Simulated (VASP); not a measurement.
Level of theory: RPA correlation on PBE orbitals, VASP's PBE PAW potentials (set 64) (plane waves; VASP).

VASP ran on this input.

**INCAR**
```
SYSTEM = LiCl
PREC = Normal
ENCUT = 500
ALGO = ACFDT
LREAL = .FALSE.
LASPH = .TRUE.
ISMEAR = 0
SIGMA = 0.01
GGA = PE
LWAVE = .FALSE.
LCHARG = .FALSE.
NBANDS = 934
NOMEGA = 12
ENCUTGW = 300
```

File POSCAR:
```
LiCl
1
    0.0000000000     2.6038200000     2.6038200000
    2.6038200000     0.0000000000     2.6038200000
    2.6038200000     2.6038200000     0.0000000000
Li Cl
1 1
Direct
  0.0000000000   0.0000000000   0.0000000000
  0.5000000000   0.5000000000   0.5000000000
```

### KPOINTS
```
Regular mesh
0
gamma
4 4 4
0 0 0
```

POTCAR, in this order: Li_sv_GW Cl_GW (PBE.64 set). Program: vasp_std. Read from the step before: WAVECAR, WAVEDER.

**Question.** What will the output report for the number of irreducible k-points (NKPTS), number of space-group operations, FFT grid (NGX, NGY, NGZ)?

**Answer.** 
The number of irreducible k-points (NKPTS) comes out as 8. The number of space-group operations is 48. The FFT grid (NGX, NGY, NGZ) is 20 × 20 × 20.

The compound is LiCl in the rock salt structure. This cell is one point of a volume scan, at 1.04 of the reference volume. The k-mesh is coarse (spacing up to 0.52 per Å, 2π included), so the RPA energy of this run may not be converged in it.
